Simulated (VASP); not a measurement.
Output of a VASP run:

OSZICAR:
```
...
DAV:   5    -0.159206142214E+03    0.79782E-05   -0.32478E-05  3564   0.305E-02    0.343E-02
DAV:   6    -0.159206136956E+03    0.52575E-05   -0.10875E-05  3412   0.215E-02    0.979E-03
DAV:   7    -0.159206136798E+03    0.15815E-06   -0.23137E-06  2060   0.852E-03
   4 F= -.15920614E+03 E0= -.15920614E+03  d E =-.464635E-03
       N       E                     dE             d eps       ncg     rms          rms(c)
DAV:   1    -0.159206110581E+03    0.26375E-04   -0.14436E-02  3360   0.917E-01    0.106E-01
DAV:   2    -0.159206217505E+03   -0.10692E-03   -0.22010E-03  3192   0.214E-01    0.462E-02
DAV:   3    -0.159206196602E+03    0.20903E-04   -0.93260E-05  3512   0.471E-02    0.176E-02
DAV:   4    -0.159206192712E+03    0.38905E-05   -0.10609E-05  3668   0.180E-02    0.148E-02
DAV:   5    -0.159206192238E+03    0.47386E-06   -0.16025E-06  1904   0.738E-03
   5 F= -.15920619E+03 E0= -.15920619E+03  d E =-.520074E-03
       N       E                     dE             d eps       ncg     rms          rms(c)
DAV:   1    -0.159206068638E+03    0.12407E-03   -0.98421E-02  3512   0.218E+00    0.206E-01
DAV:   2    -0.159206612033E+03   -0.54340E-03   -0.97577E-03  3192   0.437E-01    0.815E-02
DAV:   3    -0.159206567754E+03    0.44279E-04   -0.28504E-04  3544   0.785E-02    0.223E-02
DAV:   4    -0.159206563263E+03    0.44915E-05   -0.16010E-05  3700   0.227E-02    0.198E-02
DAV:   5    -0.159206562767E+03    0.49551E-06   -0.37372E-06  2940   0.958E-03
   6 F= -.15920656E+03 E0= -.15920656E+03  d E =-.370530E-03
       N       E                     dE             d eps       ncg     rms          rms(c)
DAV:   1    -0.159205859466E+03    0.70380E-03   -0.16801E-01  3512   0.285E+00    0.268E-01
DAV:   2    -0.159206789283E+03   -0.92982E-03   -0.16643E-02  3192   0.571E-01    0.106E-01
DAV:   3    -0.159206714740E+03    0.74543E-04   -0.48377E-04  3560   0.102E-01    0.290E-02
DAV:   4    -0.159206707193E+03    0.75477E-05   -0.26821E-05  3780   0.294E-02    0.257E-02
DAV:   5    -0.159206706395E+03    0.79745E-06   -0.64650E-06  3480   0.123E-02
   7 F= -.15920671E+03 E0= -.15920671E+03  d E =-.514157E-03
       N       E                     dE             d eps       ncg     rms          rms(c)
DAV:   1    -0.159206384919E+03    0.32227E-03   -0.14392E-01  3192   0.213E+00    0.171E-01
DAV:   2    -0.159206854848E+03   -0.46993E-03   -0.70520E-03  3192   0.383E-01    0.101E-01
DAV:   3    -0.159206815418E+03    0.39430E-04   -0.20337E-04  3796   0.841E-02    0.493E-02
DAV:   4    -0.159206804854E+03    0.10564E-04   -0.59648E-05  3568   0.377E-02    0.886E-03
DAV:   5    -0.159206804362E+03    0.49215E-06   -0.10350E-05  3492   0.176E-02    0.538E-03
DAV:   6    -0.159206804274E+03    0.87664E-07   -0.10315E-06  1656   0.519E-03
   8 F= -.15920680E+03 E0= -.15920680E+03  d E =-.978789E-04
       N       E                     dE             d eps       ncg     rms          rms(c)
DAV:   1    -0.159206793125E+03    0.11237E-04   -0.18160E-02  3192   0.758E-01    0.589E-02
DAV:   2    -0.159206852646E+03   -0.59521E-04   -0.88719E-04  3192   0.135E-01    0.354E-02
DAV:   3    -0.159206847589E+03    0.50571E-05   -0.25193E-05  3812   0.295E-02    0.172E-02
DAV:   4    -0.159206846203E+03    0.13857E-05   -0.71522E-06  3184   0.133E-02    0.306E-03
DAV:   5    -0.159206846147E+03    0.56067E-07   -0.11359E-06  1608   0.638E-03
   9 F= -.15920685E+03 E0= -.15920685E+03  d E =-.139752E-03
```

File OUTCAR:
```
------------------------ aborting loop because EDIFF is reached ----------------------------------------
  FORCE on cell =-STRESS in cart. coord.  units (eV):
  Direction    XX          YY          ZZ          XY          YZ          ZX
  --------------------------------------------------------------------------------------
  Total       -0.0123034     -0.0854468      0.0321640      0.0000000      0.0000000      0.0080808
  in kB       -0.0948676     -0.6588518      0.2480055      0.0000000      0.0000000      0.0623085
  external PRESSURE =      -0.1685713 kB  Pullay stress =       0.0000000 kB
  volume of cell :      207.79
      direct lattice vectors                 reciprocal lattice vectors
     5.280202210  0.000000000  0.000169754     0.189386525  0.000000000  0.005005650
     0.000000000  5.189538319  0.000000000     0.000000000  0.192695369  0.000000000
    -0.200424347  0.000000000  7.582964855    -0.000004240  0.000000000  0.131874428
  FREE ENERGIE OF THE ION-ELECTRON SYSTEM (eV)
  ---------------------------------------------------
  free  energy   TOTEN  =      -159.2068461472 eV

  energy  without entropy=     -159.2068461472  energy(sigma->0) =     -159.20684615

 reached required accuracy - stopping structural energy minimisation
```
(Selected blocks of OUTCAR.)

File POSCAR:
```
WO3
1
    5.2831978319     0.0000000000     0.0015283750
    0.0000000000     5.1835396082     0.0000000000
   -0.1985875253     0.0000000000     7.5900814931
W O
4 12
Direct
  0.7461612941   0.2671554003   0.7190036574
  0.2538387059   0.7328445997   0.2809963426
  0.2538387059   0.7671554003   0.7809963426
  0.7461612941   0.2328445997   0.2190036574
  0.4588575035   0.0339419446   0.2164963790
  0.5411424965   0.9660580554   0.7835036210
  0.5411424965   0.5339419446   0.2835036210
  0.4588575035   0.4660580554   0.7164963790
  0.2515652422   0.6834723134   0.0084775802
  0.7484347578   0.3165276866   0.9915224198
  0.7484347578   0.1834723134   0.4915224198
  0.2515652422   0.8165276866   0.5084775802
  0.0323957665   0.0376794186   0.7833917044
  0.9676042335   0.9623205814   0.2166082956
  0.9676042335   0.5376794186   0.7166082956
  0.0323957665   0.4623205814   0.2833917044
```

**Question.** Reconstruct the remaining input files.

**Answer.** Several could match; the one computed here: the input of the run itself, LDA (Ceperley-Alder, Perdew-Zunger), plane waves, VASP's LDA PAW potentials (set 64).

INCAR:
```
ALGO = Normal
EDIFF = 1E-6
EDIFFG = -0.02
ENCUT = 520
IBRION = 2
ISIF = 3
ISMEAR = 0
LASPH = T
LCHARG = F
LMAXMIX = 6
LREAL = Auto
LWAVE = F
NELM = 100
NSW = 60
PREC = Accurate
SIGMA = 0.05
SYSTEM = WO3
```

File KPOINTS:
```
K-points
0
gamma
  4 4 3
0 0 0
```

POTCAR, in this order: W_sv O (LDA.64 set). Program: vasp_std.

The structure comes from a computed database's WO3 entry (P2_1/c); how it stands against other phases isn't given here. This run relaxes it. Symmetry was kept, so distortions that lower it aren't found. The start is the result of an earlier pass.
